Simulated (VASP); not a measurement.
Input:

```
ZrS2
1.0
    3.73346     0.00000     0.00000
   -1.86673     3.23327     0.00000
    0.00000     0.00000     6.10995
Zr S
1 2
Direct
  0.00000   0.00000   0.00000
  0.66667   0.33333   0.76209
  0.33333   0.66667   0.23791
```

Method: PBE GGA, VASP's PBE PAW potentials (set 64) (plane waves; VASP). Numerical set-up: 420 eV cut-off, 14×14×9 Γ-centred mesh, Gaussian smearing of 0.010 eV, potentials Zr_sv S.

Energy and stress use the plane-wave basis of the starting cell.

### Question
The ions, cell shape and volume are relaxed. Predict the relaxed structure.

### Answer

```
ZrS2
1.0
    3.68406     0.00000     0.00000
   -1.84203     3.19049     0.00000
    0.00000     0.00000     6.53257
Zr S
1 2
Direct
  0.00000   0.00000   0.00000
  0.66667   0.33333   0.77812
  0.33333   0.66667   0.22188
```
Space group P-3m1 (164), at a tolerance of 0.03 Å.

### Question
How do energy and volume change from the first to the last step?

### Answer
The energy (σ→0) changes by -9.6 meV/atom and the volume by +4.1 %, in 19 ionic steps.

```csv
step,E(σ→0) (eV),max force (eV/Å),pressure (GPa),volume (Å³)
1,-21.4107,0.317,-2.40,73.76
2,-21.4060,0.420,3.28,69.89
3,-21.4288,0.016,0.13,71.90
4,-21.4308,0.025,0.11,71.96
5,-21.4317,0.082,0.09,72.05
6,-21.4325,0.072,0.12,72.23
7,-21.4345,0.041,0.22,72.77
8,-21.4370,0.025,0.46,73.85
9,-21.4364,0.168,1.01,76.00
10,-21.4375,0.103,0.76,74.96
11,-21.4378,0.096,0.70,75.09
12,-21.4385,0.074,0.52,75.47
13,-21.4393,0.031,0.17,76.22
14,-21.4387,0.051,-0.48,77.75
15,-21.4394,0.008,-0.02,76.67
16,-21.4394,0.006,-0.03,76.71
17,-21.4394,0.005,-0.03,76.71
18,-21.4394,0.003,-0.03,76.74
19,-21.4394,0.001,-0.02,76.78
```

The structure comes from a computed database's ZrS2 entry; how it stands against other phases isn't given here. This run relaxes it. ZrS2 is layered, and PBE without a dispersion correction hardly binds the layers, so the relaxed c axis and volume are too large. Symmetry was kept, so distortions that lower it aren't found. The run is one of a series of settings (EDIFF = 1E-09, EDIFFG = -0.005, ENCUT = 420, IBRION = 2, ISIF = 3, NSW = 50, KPOINTS 14×14×9 Γ-centred mesh against the base run), some of them coarse on purpose.
